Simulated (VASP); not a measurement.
# LaP in VASP: notebook

The runs below take LaP through single point, with PBEsol.

All numbers are computed with VASP 6.6.1; they aren't measurements. Logs are shortened: lines on timing, memory, paths and dates and some standing lists are left out, and cuts for length are marked.

**1. The cell of the first run**

It takes space group Fm-3m (No. 225, cubic). The conventional cell has a = 6.057 Å, b = 6.057 Å, c = 6.057 Å, α = 90.00°, β = 90.00°, γ = 90.00°. Within 4.0 Å of La (site symmetry m-3m) lie 6 P at 3.03 Å. P (site symmetry m-3m) has 6 La at 3.03 Å within 4.0 Å.

**2. Single point, PBEsol (volume scaled by 1.040)**

INCAR

```
SYSTEM = LaP
PREC     = Accurate       ! precision mode
ENCUT    = 520            ! plane-wave cutoff, eV
EDIFF    = 1E-6           ! SCF threshold, eV
ISMEAR   = 0              ! smearing method
SIGMA    = 0.05           ! smearing width, eV
LREAL    = .FALSE.        ! projectors in reciprocal space
LASPH    = .TRUE.         ! aspherical terms in the spheres
NELM     = 100            ! most SCF steps
ALGO     = Normal         ! electronic algorithm
ISIF     = 2              ! what is computed and relaxed
LWAVE    = .FALSE.        ! write WAVECAR
LCHARG   = .TRUE.         ! write CHGCAR
GGA      = PS             ! functional
LELF     = .TRUE.         ! ELF
LVHAR    = .TRUE.       
NBANDS   = 15             ! bands
```

KPOINTS

```
regular mesh
0
G
  10 10 10
  0 0 0
```

POSCAR

```
LaP
1.0
    0.0000000000      3.0286494557      3.0286494557
    3.0286494557      0.0000000000      3.0286494557
    3.0286494557      3.0286494557      0.0000000000
La P
1 1
Direct
    0.5000000000      0.5000000000      0.5000000000
    0.0000000000      0.0000000000      0.0000000000
```

Potentials or basis: VASP PAW PBE potentials, release 64 (La, P).

Run with:

```console
$ cat potpaw_PBE.64/La/POTCAR potpaw_PBE.64/P/POTCAR > POTCAR
$ mpirun -np 1 vasp_std > vasp.out
```

OUTCAR:

```text
SYSTEM = LaP
   PREC = Accurate
   ENCUT = 520
   EDIFF = 1E-6
   ISMEAR = 0
   LREAL = .FALSE.
   LASPH = .TRUE.
   NELM = 100
   ISIF = 2
   GGA = PS

 ion  position               nearest neighbor table
   1  0.500  0.500  0.500-   2 3.03   2 3.03   2 3.03   2 3.03   2 3.03   2 3.03
   2  0.000  0.000  0.000-   1 3.03   1 3.03   1 3.03   1 3.03   1 3.03   1 3.03

  LATTYP: Found a face centered cubic cell.
 ALAT       =     6.0572989114

  Lattice vectors:

 A1 = (   0.0000000000,   3.0286494557,   3.0286494557)
 A2 = (   3.0286494557,   0.0000000000,   3.0286494557)
 A3 = (   3.0286494557,   3.0286494557,   0.0000000000)

Analysis of symmetry for initial positions (statically):
=====================================================================
 Subroutine PRICEL returns:
 Original cell was already a primitive cell.

 Routine SETGRP: Setting up the symmetry group for a
 face centered cubic supercell.

 Subroutine GETGRP returns: Found 48 space group operations
 (whereof 48 operations were pure point group operations)
 out of a pool of 48 trial point group operations.

The static configuration has the point symmetry O_h .

Analysis of symmetry for dynamics (positions and initial velocities):
=====================================================================
 Subroutine PRICEL returns:
 Original cell was already a primitive cell.

 Routine SETGRP: Setting up the symmetry group for a
 face centered cubic supercell.

 Subroutine GETGRP returns: Found 48 space group operations
 (whereof 48 operations were pure point group operations)
 out of a pool of 48 trial point group operations.

The dynamic configuration has the point symmetry O_h .

 Subroutine INISYM returns: Found 48 space group operations
 (whereof 48 operations are pure point group operations),
 and found     1 'primitive' translations

----------------------------------------------------------------------------------------

                                     Primitive cell

  volume of cell :      55.5619

  direct lattice vectors                    reciprocal lattice vectors
     0.000000000  3.028649456  3.028649456    -0.165090086  0.165090086  0.165090086
     3.028649456  0.000000000  3.028649456     0.165090086 -0.165090086  0.165090086
     3.028649456  3.028649456  0.000000000     0.165090086  0.165090086 -0.165090086

  length of vectors
     4.283157136  4.283157136  4.283157136     0.285944417  0.285944417  0.285944417

  position of ions in fractional coordinates (direct lattice)
     0.500000000  0.500000000  0.500000000
     0.000000000  0.000000000  0.000000000

  ion indices of the primitive-cell ions
   primitive index   ion index
                 1           1
                 2           2

----------------------------------------------------------------------------------------

 KPOINTS: regular mesh

Automatic generation of k-mesh.
 Grid dimensions read from file:
 generate k-points for:   10   10   10

 Generating k-lattice:

  Cartesian coordinates                     Fractional coordinates (reciprocal lattice)
    -0.016509009  0.016509009  0.016509009     0.100000000  0.000000000  0.000000000
     0.016509009 -0.016509009  0.016509009     0.000000000  0.100000000  0.000000000
     0.016509009  0.016509009 -0.016509009     0.000000000  0.000000000  0.100000000

  Length of vectors
     0.028594442  0.028594442  0.028594442

  Shift w.r.t. Gamma in fractional coordinates (k-lattice)
     0.000000000  0.000000000  0.000000000

 Subroutine IBZKPT returns following result:
 ===========================================

 Found     47 irreducible k-points:

 Following reciprocal coordinates:
            Coordinates               Weight
  0.000000  0.000000  0.000000      1.000000
  0.100000  0.000000  0.000000      8.000000
  0.200000  0.000000  0.000000      8.000000
  0.300000  0.000000  0.000000      8.000000
  0.400000  0.000000  0.000000      8.000000
  0.500000  0.000000  0.000000      4.000000
[... 16 lines left out ...]
  0.300000  0.300000  0.000000      6.000000
  0.400000  0.300000  0.000000     24.000000
 [... further k-points ...]
   k-points           NKPTS =     47   k-points in BZ     NKDIM =     47   number of bands    NBANDS=     15
   number of dos      NEDOS =    301   number of ions     NIONS =      2
   total plane-waves  NPLWV =  32768
   dimension x,y,z NGX =    32 NGY =   32 NGZ =   32
   dimension x,y,z NGXF=    64 NGYF=   64 NGZF=   64
   ions per type =               1   1
   NGX,Y,Z   is equivalent  to a cutoff of  12.42, 12.42, 12.42 a.u.
   NGXF,Y,Z  is equivalent  to a cutoff of  24.84, 24.84, 24.84 a.u.
 SYSTEM =  LaP
   PREC   = accura    normal or accurate (medium, high low for compatibility)
   ISTART =      0    job   : 0-new  1-cont  2-samecut
   ICHARG =      2    charge: 1-file 2-atom 10-const
   ISPIN  =      1    spin polarized calculation?
   LNONCOLLINEAR =      F non collinear calculations
   LSORBIT =      F    spin-orbit coupling
   LASPH  =      T    aspherical Exc in radial PAW
   ENCUT  =  520.0 eV  38.22 Ry    6.18 a.u.   7.96  7.96  7.96*2*pi/ulx,y,z
   NELM   =    100;   NELMIN=  2; NELMDL= -5     # of ELM steps
   EDIFF  = 0.1E-05   stopping-criterion for ELM
   LREAL  =      F    real-space projection
   EDIFFG = 0.1E-04   stopping-criterion for IOM
   NSW    =      0    number of steps for IOM
   IBRION =     -1    ionic relax: 0-MD 1-quasi-New 2-CG
   NFREE  =      0    steps in history (QN), initial steepest desc. (CG)
   ISIF   =      2    stress and relaxation
   ISYM   =      2    0-nonsym 1-usesym 2-fastsym
   POTIM  = 0.5000    time-step for ionic-motion
   TEBEG  =    0.0;   TEEND  =   0.0 temperature during run
   PSTRESS=    0.0 pullay stress
   NELECT =      16.0000    total number of electrons
   NUPDOWN=      -1.0000    fix difference up-down
   EMIN   =  10.00;   EMAX   =-10.00  energy-range for DOS
   EFERMI =   0.00;   METHOD = LEGACY
   ISMEAR =     0;   SIGMA  =   0.05  broadening in eV -4-tet -1-fermi 0-gaus
   EFERMI_NEDOS =   21; number of points for ismear=-14 and -15
   IALGO  =     38    algorithm
   IMIX   =      4    mixing-type and parameters
     AMIX     =   0.40;   BMIX     =  1.00
     AMIX_MAG =   1.60;   BMIX_MAG =  1.00
  volume/ion in A,a.u.               =      27.78       187.48
  Fermi-wavevector in a.u.,A,eV,Ry     =   1.081075  2.042935 15.901443  1.168723
  Thomas-Fermi vector in A             =   2.217082
   LORBIT       =      0    0 simple, 1 ext, 2 COOP (PROOUT), +10 PAW based schemes
   GGA     = PS    functional components
   LHFCALC =     F    Hartree Fock is set to
   AEXX    =    0.0000 exact exchange contribution
   IVDW    =     0    specifies the selected vdW correction
   LEPSILON=     F    determine dielectric tensor
   LRPA    =     F    only Hartree local field effects (RPA)
 non-spin polarized calculation
 Gauss-broadening in eV      SIGMA  =   0.05
  energy-cutoff  :      520.00
  volume of cell :       55.56
 maximum number of plane-waves:      1524
   NGX = 15   NGY = 15   NGZ = 15

 number of electron      15.9999999 magnetization

 Free energy of the ion-electron system (eV)
  ---------------------------------------------------
  ext. energy  EPLUGINS =         0.00000000
  ---------------------------------------------------
  free energy    TOTEN  =       -14.20699807 eV

  energy without entropy =      -14.20657985  energy(sigma->0) =      -14.20678896

 E-fermi :   6.1997     XC(G=0):  -9.7828

 val. band max:        6.1720587106   @ k =   0.1000   0.1000   0.0000
 cond. band min:       6.2055481761   @ k =   0.4000   0.4000   0.0000
 fundamental gap:      0.0334894655
 Fermi energy:         6.1997421926

 k-point     1 :       0.0000    0.0000    0.0000
  band No.  band energies     occupation
      1     -25.5668      2.00000
      2      -9.0898      2.00000
      3      -9.0898      2.00000
      4      -9.0898      2.00000
      5      -2.9134      2.00000
      6       6.3219      0.00055
      7       6.3219      0.00055
      8       6.3219      0.00055
      9       7.9522      0.00000
     10       7.9522      0.00000
     11       7.9522      0.00000
     12       8.8079      0.00000
     13       8.8079      0.00000
     14       8.8802      0.00000
     15       9.4453      0.00000

 k-point     2 :       0.1000    0.0000    0.0000
  band No.  band energies     occupation
      1     -25.5625      2.00000
      2      -9.1608      2.00000
      3      -9.0946      2.00000
      4      -9.0946      2.00000
      5      -2.7821      2.00000
      6       5.8467      2.00000
      7       6.0252      2.00000
      8       6.0252      2.00000
      9       7.9633      0.00000
     10       8.0927      0.00000
     11       8.0927      0.00000
     12       8.9972      0.00000
     13       8.9972      0.00000
     14       9.0177      0.00000
     15       9.4469      0.00000

 k-point     3 :       0.2000    0.0000    0.0000
  band No.  band energies     occupation
      1     -25.5512      2.00000
      2      -9.3369      2.00000
      3      -9.1072      2.00000
      4      -9.1072      2.00000
      5      -2.4372      2.00000
      6       4.9280      2.00000
      7       5.4743      2.00000
      8       5.4743      2.00000
      9       8.0236      0.00000
     10       8.4269      0.00000
     11       8.4269      0.00000
     12       9.1938      0.00000
     13       9.1938      0.00000
     14       9.2188      0.00000
     15       9.4498      0.00000

 k-point     4 :       0.3000    0.0000    0.0000
  band No.  band energies     occupation
      1     -25.5372      2.00000
      2      -9.5383      2.00000
      3      -9.1225      2.00000
      4      -9.1225      2.00000
      5      -1.9984      2.00000
      6       4.0430      2.00000
      7       4.9886      2.00000
      8       4.9886      2.00000
      9       8.2370      0.00000
     10       8.7813      0.00000
     11       8.7813      0.00000
     12       9.2677      0.00000
     13       9.2677      0.00000
     14       9.3333      0.00000
     15       9.4537      0.00000
[... 307 lines left out ...]
 k-point    22 :      -0.2000    0.2000    0.0000
  band No.  band energies     occupation
      1     -25.5324      2.00000
      2      -9.5015      2.00000
      3      -9.2354      2.00000
      4      -9.1150      2.00000
      5      -2.0014      2.00000
      6       3.9705      2.00000
      7       4.8195      2.00000
      8       5.4151      2.00000
      9       8.3198      0.00000
     10       8.5830      0.00000
     11       9.0275      0.00000
     12       9.1212      0.00000
     13       9.2995      0.00000
     14       9.3344      0.00000
     15       9.4324      0.00000

 k-point    23 :       0.3000    0.3000    0.0000
  band No.  band energies     occupation
      1     -25.5278      2.00000
      2      -9.4560      2.00000
      3      -9.2146      2.00000
      4      -9.2146      2.00000
      5      -2.3059      2.00000
      6       4.2734      2.00000
      7       5.9708      2.00000
      8       5.9708      2.00000
      9       6.5435      0.00000
     10       9.0850      0.00000
     11       9.1438      0.00000
     12       9.1438      0.00000
     13       9.1757      0.00000
     14       9.3156      0.00000
     15       9.7130      0.00000

 k-point    24 :       0.4000    0.3000    0.0000
  band No.  band energies     occupation
      1     -25.5189      2.00000
      2      -9.5193      2.00000
      3      -9.2523      2.00000
      4      -9.2339      2.00000
      5      -2.2831      2.00000
      6       4.4580      2.00000
      7       5.5868      2.00000
      8       5.8157      2.00000
      9       6.7537      0.00000
     10       9.1256      0.00000
     11       9.1625      0.00000
     12       9.2113      0.00000
     13       9.2158      0.00000
     14       9.3486      0.00000
     15       9.5500      0.00000

 [... further k-points ...]

------------------------ aborting loop because EDIFF is reached ----------------------------------------

  FORCE on cell =-STRESS in cart. coord.  units (eV):
  Direction    XX          YY          ZZ          XY          YZ          ZX
  --------------------------------------------------------------------------------------
  -------------------------------------------------------------------------------------
  Total       -0.9955534     -0.9955534     -0.9955534      0.0000000     -0.0000000      0.0000000
  in kB      -28.7076809    -28.7076809    -28.7076809      0.0000000     -0.0000000      0.0000000
  external PRESSURE =     -28.7076809 kB  Pullay stress =       0.0000000 kB

 VOLUME and BASIS-vectors are now :
 -----------------------------------------------------------------------------
  energy-cutoff  :      520.00
  volume of cell :       55.56
      direct lattice vectors                 reciprocal lattice vectors
     0.000000000  3.028649456  3.028649456    -0.165090086  0.165090086  0.165090086
     3.028649456  0.000000000  3.028649456     0.165090086 -0.165090086  0.165090086
     3.028649456  3.028649456  0.000000000     0.165090086  0.165090086 -0.165090086

 POSITION                                       TOTAL-FORCE (eV/Angst)
 -----------------------------------------------------------------------------------
      3.02865      3.02865      3.02865         0.000000      0.000000      0.000000
      0.00000      0.00000      0.00000        -0.000000     -0.000000     -0.000000
 -----------------------------------------------------------------------------------
    total drift:                                0.000000     -0.000000      0.000000

  FREE ENERGIE OF THE ION-ELECTRON SYSTEM (eV)
  ---------------------------------------------------
  free  energy   TOTEN  =       -14.2069980731 eV

  energy  without entropy=      -14.2065798458  energy(sigma->0) =      -14.20678896
```

Wall time 56 s (1 thread of AMD EPYC 7R13 (Zen 3), shared host); peak memory 0.18 GiB.

Results:

```yaml
Free_energy: -14.2070 eV
Pressure: -2.9 GPa
Band_gap_on_the_k_mesh: zero (band 8 reaches 6.32 eV, above the bottom of band 9 at 6.09 eV)
```

Caveat: the cell differs from its parent crystal (volume scaled by 1.040); the PAW data sets were made with another functional, which shifts forces and pressure a little; spin-orbit coupling is left out, which moves the levels of the heavy elements.

**3. Single point, PBEsol**

This run uses another cell than the first one, of 27.51 Å³/atom, 0.990 times its volume.

INCAR

```
SYSTEM = LaP
ALGO = Normal
EDIFF = 1E-6
ENCUT = 520
GGA = PS
ISIF = 2
ISMEAR = 0
LASPH = .True.
LCHARG = .False.
LREAL = .False.
LWAVE = .False.
NBANDS = 15
NELM = 80
PREC = Accurate
SIGMA = 0.05
```

KPOINTS

```
k-points
0
Gamma
  10 10 10
  0 0 0
```

POSCAR

```
LaP
1.0
    0.0000000000      2.9893118934      3.0789912502
    2.9893118934      0.0000000000      3.0789912502
    2.9893118934      2.9893118934      0.0000000000
La P
1 1
Direct
    0.5000000000      0.5000000000      0.5000000000
    0.0000000000      0.0000000000      0.0000000000
```

Potentials or basis: VASP PAW PBE potentials, release 64 (La, P).

Run with:

```console
$ cat potpaw_PBE.64/La/POTCAR potpaw_PBE.64/P/POTCAR > POTCAR
$ mpirun -np 1 vasp_std > vasp.out
```

It took 2 min on 1 thread of AMD EPYC 7R13 (Zen 3), shared host; peak memory 0.22 GiB.

Results (log left out):

```yaml
Free_energy: -14.2025 eV
Pressure: -2.1 GPa
Band_gap_on_the_k_mesh: zero (band 8 reaches 6.44 eV, above the bottom of band 9 at 6.23 eV)
```

Stress tensor (GPa, compression positive):
```
-0.83  0.00  0.00
 0.00 -0.83  0.00
 0.00  0.00 -4.59
```

Levels at points of the mesh, in eV from the Fermi level:
| k point | band 6 | band 7 | band 8 | band 9 | band 10 | band 11 |
| --- | --- | --- | --- | --- | --- | --- |
| (0.00, 0.00, 0.00) | 0.05 | 0.15 | 0.15 | 1.58 | 1.83 | 1.83 |
| (0.50, 0.00, 0.00) | -3.07 | -1.67 | -1.66 | 2.53 | 2.85 | 2.86 |
| (0.50, 0.50, 0.00) | -1.06 | -0.14 | -0.06 | -0.06 | 3.02 | 3.06 |
| (0.50, 0.00, 0.50) | -0.83 | -0.20 | -0.14 | -0.06 | 2.98 | 3.04 |

Caveat: the PAW data sets were made with another functional, which shifts forces and pressure a little; spin-orbit coupling is left out, which moves the levels of the heavy elements.
